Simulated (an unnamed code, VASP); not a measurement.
# EuSe2: VASP beside the unnamed code

```xyz
3
Lattice="2.4236 1.3993 3.9573 -2.4236 1.3993 3.9573 0.0000 -2.7985 3.9573" Properties=species:S:1:pos:R:3 pbc="T T T"
Eu    0.0000    0.0000    0.0000
Se    0.0000    0.0000    2.9678
Se    0.0000    0.0000    8.9041
```

Alike in both runs: functional PBEsol; k mesh 8 × 8 × 8; occupations gaussian, width 0.05 eV; collinear spin.

The unnamed code relaxed the structure, and its values are those at the end. VASP's run is a single point on that final structure, the one shown.

|  | VASP | unnamed code |
| --- | --- | --- |
| version | VASP 6.6.1 | unnamed code |
| potentials or method | VASP PAW PBE potentials, release 64 (Eu, Se) | scalar-relativistic, plane waves, PAW |
| plane-wave cutoff (eV) | 520 | 420 |
| valence electrons in the cell | 29 | 49 |

The unnamed code gave:

```
gap on the k mesh at the Fermi level (eV)                     : none
pressure (GPa)                                                : 0.0
net moment per atom (μB)                                      : 2.09
size of the moment on the site where the two differ most (μB) : 6.42
```

What did VASP give for the same quantities?

gap on the k mesh at the Fermi level (eV): none; pressure (GPa): 0.0; net moment per atom (μB): 2.09; size of the moment on the site where the two differ most (μB): 6.29.

Site moments also hang on the region over which each program counts them. A gap of «none» marks a metal or a gap that the smearing closes. The functional is the same, so the differences come from potentials, cutoffs and numerics. The two sets of potentials don't hold the same shells in valence. The unnamed code warned: «given_moment_on_shells».

Caveats: the PAW data sets were made with another functional, which shifts forces and pressure a little (VASP); spin-orbit coupling is left out, which moves the levels of the heavy elements; a cell with one magnetic atom can't hold antiferromagnetic order, which such compounds often take; without U or exact exchange the f levels are misplaced, which can close gaps and shift moments and volumes. The state reached can hang on the start; a lower one may exist.

Cost of the runs:

|  | VASP | unnamed code |
| --- | --- | --- |
| wall time | not given | 32 s |
| run on | 1 core | 4 threads |
| processor | Intel Xeon Platinum 8259CL (Skylake/Cascade Lake) | not recorded |
| launch command | `mpirun -np 1 vasp_std > vasp.out` | `dft run input.yaml --threads 4 --pin off --max-ram 4096MiB --backend cpu --events-out ev --progress --plain --runs-dir out` |

Each run was timed once on a host shared with other jobs, which can slow it. The unnamed code's time covers its whole relaxation, of 2 steps. The unnamed code was a development build.
